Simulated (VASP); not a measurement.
Output of a VASP run:

**OSZICAR**
```
...
DAV:   3    -0.279097226313E+02    0.64064E-02   -0.18593E-02  5828   0.164E+00    0.112E-01
DAV:   4    -0.279096432257E+02    0.79406E-04   -0.78015E-04  5677   0.134E-01    0.742E-02
DAV:   5    -0.279095886434E+02    0.54582E-04   -0.20094E-04  6366   0.133E-01    0.223E-02
DAV:   6    -0.279095888393E+02   -0.19584E-06   -0.70231E-06  5672   0.214E-02    0.116E-02
DAV:   7    -0.279095873790E+02    0.14602E-05   -0.11705E-06  6017   0.875E-03    0.392E-03
DAV:   8    -0.279095872306E+02    0.14849E-06   -0.10615E-07  3294   0.248E-03    0.119E-03
DAV:   9    -0.279095870808E+02    0.14973E-06   -0.14549E-08  2829   0.126E-03    0.491E-04
DAV:  10    -0.279095870051E+02    0.75758E-07   -0.32124E-09  2815   0.583E-04
   5 F= -.22746598E+02 E0= -.22747005E+02  d E =-.399405E+00  mag=     4.1436
       N       E                     dE             d eps       ncg     rms          rms(c)
DAV:   1    -0.279204150000E+02   -0.10828E-01   -0.43670E-02  5755   0.218E+00    0.455E-01
DAV:   2    -0.279200508574E+02    0.36414E-03   -0.21191E-02  5822   0.174E+00    0.425E-01
DAV:   3    -0.279181814860E+02    0.18694E-02   -0.56624E-03  5809   0.901E-01    0.990E-02
DAV:   4    -0.279180967448E+02    0.84741E-04   -0.44007E-04  5687   0.108E-01    0.539E-02
DAV:   5    -0.279180799640E+02    0.16781E-04   -0.58027E-05  6114   0.804E-02    0.199E-02
DAV:   6    -0.279180785935E+02    0.13705E-05   -0.38173E-06  6352   0.169E-02    0.100E-02
DAV:   7    -0.279180781617E+02    0.43176E-06   -0.11726E-06  5998   0.977E-03    0.233E-03
DAV:   8    -0.279180783096E+02   -0.14789E-06   -0.45309E-08  2874   0.190E-03    0.948E-04
DAV:   9    -0.279180783747E+02   -0.65059E-07   -0.10917E-08  2822   0.987E-04
   6 F= -.22746753E+02 E0= -.22747025E+02  d E =-.155086E-03  mag=     4.1589
       N       E                     dE             d eps       ncg     rms          rms(c)
DAV:   1    -0.279195128447E+02   -0.14345E-02   -0.11758E-03  5755   0.358E-01    0.745E-02
DAV:   2    -0.279195015616E+02    0.11283E-04   -0.56665E-04  5822   0.285E-01    0.697E-02
DAV:   3    -0.279194525120E+02    0.49050E-04   -0.15218E-04  5810   0.148E-01    0.163E-02
DAV:   4    -0.279194502164E+02    0.22956E-05   -0.11807E-05  5688   0.177E-02    0.885E-03
DAV:   5    -0.279194496542E+02    0.56213E-06   -0.15227E-06  6119   0.130E-02    0.337E-03
DAV:   6    -0.279194495561E+02    0.98132E-07   -0.89981E-08  2859   0.284E-03
   7 F= -.22746755E+02 E0= -.22747003E+02  d E =-.157443E-03  mag=     4.1617
       N       E                     dE             d eps       ncg     rms          rms(c)
DAV:   1    -0.279162815776E+02    0.31681E-02   -0.29994E-02  5838   0.164E+00    0.355E-01
DAV:   2    -0.279159655024E+02    0.31608E-03   -0.11853E-02  5897   0.129E+00    0.339E-01
DAV:   3    -0.279148474468E+02    0.11181E-02   -0.35289E-03  5800   0.718E-01    0.865E-02
DAV:   4    -0.279147732874E+02    0.74159E-04   -0.27653E-04  5778   0.958E-02    0.448E-02
DAV:   5    -0.279147658377E+02    0.74497E-05   -0.26841E-05  6028   0.526E-02    0.145E-02
DAV:   6    -0.279147641712E+02    0.16665E-05   -0.42170E-06  6505   0.174E-02    0.643E-03
DAV:   7    -0.279147627348E+02    0.14364E-05   -0.61674E-07  5790   0.684E-03    0.298E-03
DAV:   8    -0.279147625080E+02    0.22678E-06   -0.29935E-08  2827   0.146E-03    0.121E-03
DAV:   9    -0.279147623985E+02    0.10955E-06   -0.11040E-08  2818   0.108E-03    0.227E-04
DAV:  10    -0.279147623788E+02    0.19669E-07   -0.26975E-09  2815   0.501E-04
   8 F= -.22746868E+02 E0= -.22747163E+02  d E =-.113097E-03  mag=     4.1502
```

OUTCAR:
```
------------------------ aborting loop because EDIFF is reached ----------------------------------------
  FORCE on cell =-STRESS in cart. coord.  units (eV):
  Direction    XX          YY          ZZ          XY          YZ          ZX
  --------------------------------------------------------------------------------------
  Total        5.1325771      5.1325750      5.1611203     -0.0000000     -0.0000000     -0.0000000
  in kB      148.9749100    148.9748512    149.8033895     -0.0000000     -0.0000000     -0.0000000
  external PRESSURE =      -0.7489498 kB  Pullay stress =     150.0000000 kB
  volume of cell :       55.20
      direct lattice vectors                 reciprocal lattice vectors
     1.739586203 -3.013051093 -0.000000000     0.287424676 -0.165944747  0.000000000
     1.739586203  3.013051093 -0.000000000     0.287424676  0.165944747 -0.000000000
     0.000000000  0.000000000  5.265631733     0.000000000  0.000000000  0.189910736
 POSITION                                       TOTAL-FORCE (eV/Angst)
 -----------------------------------------------------------------------------------
      3.47917      0.00000      2.63282         0.000000     -0.000000     -0.000000
      3.47917      0.00000     -0.00000         0.000000     -0.000000     -0.000000
      1.73959      1.00435      1.31641        -0.000000      0.000000      0.000000
      1.73959     -1.00435      3.94922         0.000000     -0.000000     -0.000000
 -----------------------------------------------------------------------------------
    total drift:                                0.000000      0.000000      0.000000
  FREE ENERGIE OF THE ION-ELECTRON SYSTEM (eV)
  ---------------------------------------------------
  free  energy   TOTEN  =       -27.9147623788 eV

  energy  without entropy=      -27.9156466357  energy(sigma->0) =      -27.91505713
  enthalpy is  TOTEN    =       -22.7468682811 eV   P V=        5.1678940977

 total charge

# of ion       s       p       d       tot
------------------------------------------
    1        0.326   6.336   5.277  11.939
    2        0.326   6.336   5.277  11.939
    3        1.206   1.602   0.097   2.906
    4        1.206   1.602   0.097   2.906
--------------------------------------------------
tot          3.064  15.877  10.749  29.690

 magnetization (x)

# of ion       s       p       d       tot
------------------------------------------
    1        0.025   0.021   2.088   2.134
    2        0.025   0.021   2.088   2.134
    3       -0.006  -0.082   0.004  -0.084
    4       -0.006  -0.082   0.004  -0.084
--------------------------------------------------
tot          0.037  -0.121   4.184   4.100

 reached required accuracy - stopping structural energy minimisation
```
(Selected blocks of OUTCAR.)

**POSCAR**
```
MnAs
1
    1.8231376028    -3.1577664851     0.0000000000
    1.8231376028     3.1577664851     0.0000000000
    0.0000000000     0.0000000000     5.4965676819
Mn As
2 2
Direct
  0.0000000000   0.0000000000   0.5000000000
  0.0000000000   0.0000000000   0.0000000000
  0.3333330000   0.6666670000   0.2500000000
  0.6666670000   0.3333330000   0.7500000000
```

Question: Reconstruct the remaining input files.

Answer: Several could match; the one computed here: the input of the run itself, PBE GGA, plane waves, VASP's PBE PAW potentials (set 64).

**KPOINTS**
```
kpoints
0
G
  10 10 6
```

INCAR:
```
SYSTEM = MnAs
PREC = Accurate
ENCUT = 480
EDIFF = 1E-7
NELM = 100
ALGO = Normal
LREAL = .FALSE.
LASPH = .TRUE.
ISMEAR = 1
SIGMA = 0.1
GGA = PE
LMAXMIX = 4
ISPIN = 2
MAGMOM = 2.9 2.9 -0.1 -0.1
LORBIT = 10
LWAVE = .FALSE.
LCHARG = .FALSE.
ISIF = 3
IBRION = 2
NSW = 40
EDIFFG = -0.01
PSTRESS = 150
```

POTCAR, in this order: Mn_pv As (PBE.64 set). Program: vasp_std.

Energy and stress use the plane-wave basis of the starting cell.

The compound is MnAs in the NiAs type structure. This run relaxes it under an external pressure of 15 GPa. Symmetry was kept, so distortions that lower it aren't found.
